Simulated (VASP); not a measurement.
These are LDA (Ceperley-Alder, Perdew-Zunger), VASP's LDA PAW potentials (set 64) (plane waves; VASP) values and carry that method's errors.

The input files of a VASP run:

### KPOINTS_OPT
```
k-points along high-symmetry lines
15
Line-mode
Reciprocal
  0.000000   0.000000   0.000000 ! GAMMA
  0.500000   0.500000   0.000000 ! S

  0.000000   0.000000   0.000000 ! GAMMA
  0.000000   0.000000   0.500000 ! Z

  0.000000   0.000000   0.000000 ! GAMMA
  0.500000   0.000000   0.000000 ! X

  0.000000   0.000000   0.000000 ! GAMMA
  0.000000   0.500000   0.000000 ! Y

  0.000000   0.000000   0.000000 ! GAMMA
  0.500000   0.000000   0.500000 ! U

  0.000000   0.000000   0.000000 ! GAMMA
  0.000000   0.500000   0.500000 ! T

  0.500000   0.500000   0.000000 ! S
  0.500000   0.500000   0.500000 ! R

  0.000000   0.000000   0.500000 ! Z
  0.500000   0.500000   0.500000 ! R
```

KPOINTS:
```
Automatic mesh
0
Gamma
5 7 7
0 0 0
```

**POSCAR**
```
HgTe
1
    6.5600996391     0.0000000000     0.0000000000
    0.0000000000     4.6562998305     0.0000000000
    0.0000000000     0.0000000000     4.4810152798
Hg Te
2 2
Direct
  0.9958923196   0.0000000000   0.0000000000
  0.4958923196   0.5000000000   0.5000000000
  0.2541076804   0.0000000000   0.5000000000
  0.7541076804   0.5000000000   0.0000000000
```

**INCAR**
```
ALGO = Normal
EDIFF = 1E-6
ENCUT = 400
ISIF = 2
ISMEAR = 1
LASPH = .TRUE.
LCHARG = .FALSE.
LMAXMIX = 6
LORBIT = 11
LREAL = .FALSE.
LWAVE = .TRUE.
NELM = 100
PREC = Accurate
SIGMA = 0.1
SYSTEM = HgTe
```

POTCAR, in this order: Hg Te (LDA.64 set). Program: vasp_std.

What VASP printed:

OUTCAR:
```
 ion  position               nearest neighbor table
   1  0.996  0.000  0.000-   3 2.81   3 2.81   4 2.82   4 2.82
   2  0.496  0.500  0.500-   4 2.81   4 2.81   3 2.82   3 2.82
   3  0.254  0.000  0.500-   1 2.81   1 2.81   2 2.82   2 2.82
   4  0.754  0.500  0.000-   2 2.81   2 2.81   1 2.82   1 2.82
  LATTYP: Found a simple orthorhombic cell.
 ALAT       =     4.4810152798
 B/A-ratio  =     1.0391171509
 C/A-ratio  =     1.4639761816
 Subroutine PRICEL returns following result:
  LATTYP: Found a body centered orthorhombic cell.
 ALAT       =     4.4810152798
 B/A-ratio  =     1.0391171509
 C/A-ratio  =     1.4639761816
 Subroutine GETGRP returns: Found  4 space group operations
The static configuration has the point symmetry C_2v.
The dynamic configuration has the point symmetry C_2v.
 Subroutine INISYM returns: Found  4 space group operations
 Subroutine IBZKPT returns following result:
 Found     48 irreducible k-points:

 Following reciprocal coordinates:
            Coordinates               Weight
  0.000000  0.000000  0.000000      1.000000
  0.200000  0.000000  0.000000      2.000000
...
```

File OSZICAR:
```
       N       E                     dE             d eps       ncg     rms          rms(c)
DAV:   1     0.207676156696E+03    0.20768E+03   -0.13828E+04  2112   0.115E+03
DAV:   2     0.360647079362E+00   -0.20732E+03   -0.20200E+03  2394   0.289E+02
DAV:   3    -0.103581836875E+02   -0.10719E+02   -0.10678E+02  2484   0.674E+01
DAV:   4    -0.105022188343E+02   -0.14404E+00   -0.14396E+00  2724   0.723E+00
DAV:   5    -0.105036042161E+02   -0.13854E-02   -0.13853E-02  2526   0.724E-01    0.109E+01
DAV:   6    -0.100774986033E+02    0.42611E+00   -0.11430E+00  2274   0.125E+01    0.828E+00
DAV:   7    -0.100585458521E+02    0.18953E-01   -0.37468E-01  2208   0.368E+00    0.272E+00
DAV:   8    -0.100508303113E+02    0.77155E-02   -0.51142E-02  2238   0.241E+00    0.872E-01
DAV:   9    -0.100507052304E+02    0.12508E-03   -0.43751E-03  2412   0.689E-01    0.274E-01
DAV:  10    -0.100505617624E+02    0.14347E-03   -0.53335E-04  2414   0.229E-01    0.480E-02
DAV:  11    -0.100505647617E+02   -0.29993E-05   -0.22916E-04  2208   0.131E-01    0.519E-02
DAV:  12    -0.100505619658E+02    0.27959E-05   -0.13470E-05  2416   0.326E-02    0.456E-02
DAV:  13    -0.100505586468E+02    0.33189E-05   -0.12297E-05  2226   0.262E-02    0.200E-02
DAV:  14    -0.100505587123E+02   -0.65466E-07   -0.20896E-06  1332   0.114E-02
   1 F= -.10050559E+02 E0= -.10050528E+02  d E =-.933493E-04
       N       E                     dE             ncg
       N       E                     dE             ncg
       N       E                     dE             ncg
```

**OUTCAR**
```
------------------------ aborting loop because EDIFF is reached ----------------------------------------
  FORCE on cell =-STRESS in cart. coord.  units (eV):
  Direction    XX          YY          ZZ          XY          YZ          ZX
  --------------------------------------------------------------------------------------
  Total       -1.0173095     -1.4816040     -0.0462418      0.0000000      0.0000000      0.0000000
  in kB      -11.9079192    -17.3426284     -0.5412742      0.0000000      0.0000000      0.0000000
  external PRESSURE =      -9.9306073 kB  Pullay stress =       0.0000000 kB
  volume of cell :      136.88
      direct lattice vectors                 reciprocal lattice vectors
     6.560099639  0.000000000  0.000000000     0.152436709  0.000000000  0.000000000
     0.000000000  4.656299831  0.000000000     0.000000000  0.214762802  0.000000000
     0.000000000  0.000000000  4.481015280     0.000000000  0.000000000  0.223163711
 POSITION                                       TOTAL-FORCE (eV/Angst)
 -----------------------------------------------------------------------------------
      6.53315      0.00000      0.00000         0.003272     -0.000000      0.000000
      3.25310      2.32815      2.24051         0.003272      0.000000      0.000000
      1.66697      0.00000      2.24051        -0.003272     -0.000000      0.000000
      4.94702      2.32815      0.00000        -0.003272     -0.000000      0.000000
 -----------------------------------------------------------------------------------
    total drift:                                0.001113      0.000000     -0.000000
  FREE ENERGIE OF THE ION-ELECTRON SYSTEM (eV)
  ---------------------------------------------------
  free  energy   TOTEN  =       -10.0505587123 eV

  energy  without entropy=      -10.0504653630  energy(sigma->0) =      -10.05052760

 total charge

# of ion       s       p       d       tot
------------------------------------------
    1        0.755   0.412   9.351  10.518
    2        0.755   0.412   9.351  10.518
    3        1.377   1.964   0.033   3.375
    4        1.377   1.964   0.033   3.375
--------------------------------------------------
tot          4.265   4.753  18.768  27.786
```
(Selected blocks of OUTCAR.)

The compound is HgTe in the zinc blende structure. This is a bulk cell without vacuum, strained as a (110) film would be: by about +2 % along both a and b, in the plane, with c as the film's normal. The ratio a/b is slightly off the √2 of cubic zinc blende, so the two strains are equal only roughly.
